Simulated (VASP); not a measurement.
Level of theory: PBEsol GGA, VASP's PBE PAW potentials (set 64) (plane waves; VASP). For the alloy's cell: Settings: 400 eV cut-off, 4×4×4 Γ-centred mesh, tetrahedra with Blöchl corrections, potentials Na_pv Br K_sv.

| end member | E (eV/atom) | V (Å³/atom) | gap (eV) |
|---|---|---|---|
| KBr (rock salt) | -3.2297 | 35.23 | 4.33 |
| NaBr (rock salt) | -3.1867 | 25.94 | 4.07 |

A hypothetical ordered cell with a fraction 0.75 of the second end member, whose cubic symmetry holds every atom on its ideal rock-salt site so that only the volume can relax, relaxes to

```
CELL_PARAMETERS angstrom
      6.12750     0.00000     0.00000
      0.00000     6.12750     0.00000
      0.00000     0.00000     6.12750
ATOMIC_POSITIONS crystal
  Na 0.00000 0.00000 0.00000
  Na 0.50000 0.50000 0.00000
  Na 0.50000 0.00000 0.50000
  Br 0.50000 0.50000 0.50000
  Br 0.00000 0.00000 0.50000
  Br 0.00000 0.50000 0.00000
  Br 0.50000 0.00000 0.00000
  K  0.00000 0.50000 0.50000
```

Question: Estimate the mixing energy, the deviation from a linear volume and the gap.

Answer: Its energy is -3.1654 eV/atom, so the mixing energy is 32 meV/atom. The volume of 28.76 Å³/atom lies +1.8 % from the linear mean. The gap is 3.90 eV against a linear mean of 4.14 eV, a bowing parameter of 1.2 eV for this ordering.
